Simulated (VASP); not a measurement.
**BeB: relaxation of cell and atoms with PBE**

The system is BeB.

```
Be B
1.0
     2.58357    0.00000    0.00000
     0.00000    2.58357    0.00000
     0.00000    0.00000    2.58357
Be B
1 1
Direct
  0.00000 0.00000 0.00000
  0.50000 0.50000 0.50000
```

The cell was built by a generator and needn't be a form met in nature.

The cell isn't the ideal one: species swapped into the MnNi type (Pm-3m, No. 221).

```
Program                : VASP 6.6.1
Task                   : relaxation of cell and atoms
Functional             : PBE
Potentials or basis    : VASP PAW PBE potentials, release 64 (Be, B)
Cutoff                 : 600 eV
k mesh                 : 6 × 6 × 6
Occupations            : gaussian, width 0.1 eV
Spin                   : no spin polarisation
Dipole correction      : no
Further INCAR settings : ALGO = Normal; EDIFF = 1e-07; IBRION = 2; EDIFFG = -0.04; NSW = 90; ISIF = 3
```

| Quantity | Value |
| --- | --- |
| Relaxed volume | 6.94 Å³/atom |
| Relaxed cell | a = 2.403 Å, b = 2.403 Å, c = 2.403 Å, α = 90.00°, β = 90.00°, γ = 90.00° |
| Space group after relaxing (to 0.05 Å) | Pm-3m (No. 221) |
| Energy gained by relaxing | 157.9 meV/atom |
| Ionic steps | 3 |
| Pressure after relaxing | -0.1 GPa |
| Band gap on the k mesh | none (metal or under the smearing width) |

The path:
| step | energy change (eV) | largest force (eV/Å) | pressure (GPa) | volume (Å³) |
| --- | --- | --- | --- | --- |
| 1 | 0.0000 | 0.0000 | -25.36 | 17.24 |
| 2 | -0.3144 | 0.0000 | -2.27 | 14.06 |
| 3 | -0.3158 | 0.0000 | -0.15 | 13.88 |

Final structure:
```
Be B
1.0
     2.40327    0.00000    0.00000
     0.00000    2.40327    0.00000
     0.00000    0.00000    2.40327
Be B
1 1
Direct
  0.00000 0.00000 0.00000
  0.50000 0.50000 0.50000
```

Levels at points of the mesh, in eV from the Fermi level:
```tsv
k point	band 1	band 2	band 3	band 4	band 5
(0.00, 0.00, 0.00)	-14.65	2.80	2.80	2.80	10.92
(0.50, 0.00, 0.00)	-10.45	-8.67	6.72	6.72	10.87
(0.50, 0.50, 0.00)	-6.33	-6.33	-3.73	1.39	8.74
(0.50, 0.50, 0.50)	-1.25	-1.25	-1.25	1.23	1.23
```

It took 5.7 s on 1 thread of Intel(R) Xeon(R) Platinum 8259CL CPU @ 2.50GHz (Skylake/Cascade Lake), with other jobs on the host, peak memory 0.13 GiB.

Caveat: the k mesh is coarse (spacing up to 0.41 Å⁻¹), so the values aren't converged; the volume moved by over 15 % at a fixed basis, so the end points are rough.
